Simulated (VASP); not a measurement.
Wanted: the native input for a VASP 6.6.1 run.

```yaml
Task: single point
Functional: PBE
Potentials_or_basis: VASP PAW PBE potentials, release 64 (B, H, Pt)
Cutoff: 520 eV
k_mesh: 6 × 6 × 6
Occupations: gaussian, width 0.1 eV
Spin: no spin polarisation
Dipole_correction: no
Further_INCAR_settings: ALGO = Normal; EDIFF = 1e-06; NBANDS = 18
```

The structure of BH4Pt lies in POSCAR:

```
BH4Pt
1.0
    0.0000000000      2.9429808700      2.9429808700
    2.9429808700      0.0000000000      2.9429808700
    2.9429808700      2.9429808700      0.0000000000
B H Pt
1 4 1
Direct
    0.0000000000      0.0000000000      0.0000000000
    0.6251253300      0.1246240000      0.6251253300
    0.6251253300      0.6251253300      0.1246240000
    0.6251253300      0.6251253300      0.6251253300
    0.1246240000      0.6251253300      0.6251253300
    0.2500000000      0.2500000000      0.2500000000
```

The cell was built by a generator and needn't be a form met in nature.

The cell isn't the ideal one: species swapped into the CeYCo4 type (F-43m, No. 216).

These files were run (other wordings do the same):

INCAR

```
SYSTEM = BH4Pt
ALGO = Normal ; EDIFF = 1E-6
ENCUT = 520 ; GGA = PE
ISIF = 2 ; ISMEAR = 0
LASPH = .TRUE. ; LCHARG = .TRUE.
LELF = .TRUE. ; LREAL = .FALSE.
LVHAR = .TRUE. ; LWAVE = .FALSE.
NBANDS = 18 ; NELM = 100
PREC = Accurate ; SIGMA = 0.1
```

KPOINTS

```
k-points
0
G
  6 6 6
  0 0 0
```

Potentials or basis: VASP PAW PBE potentials, release 64 (B, H, Pt).

Launch:

```bash
$ cat potpaw_PBE.64/B/POTCAR potpaw_PBE.64/H/POTCAR potpaw_PBE.64/Pt/POTCAR > POTCAR
$ mpirun -np 1 vasp_std > vasp.out
```

It gave:

* Pressure: -28.2 GPa
* Largest force: 0.076 eV/Å
* Band gap on the k mesh: none (metal or under the smearing width)

Caveat: the pressure on the cell as given is tens of GPa.

Wall time 12 s on 1 thread of AMD EPYC 9R45 (Zen 5), on a shared host, peak memory 0.15 GiB.
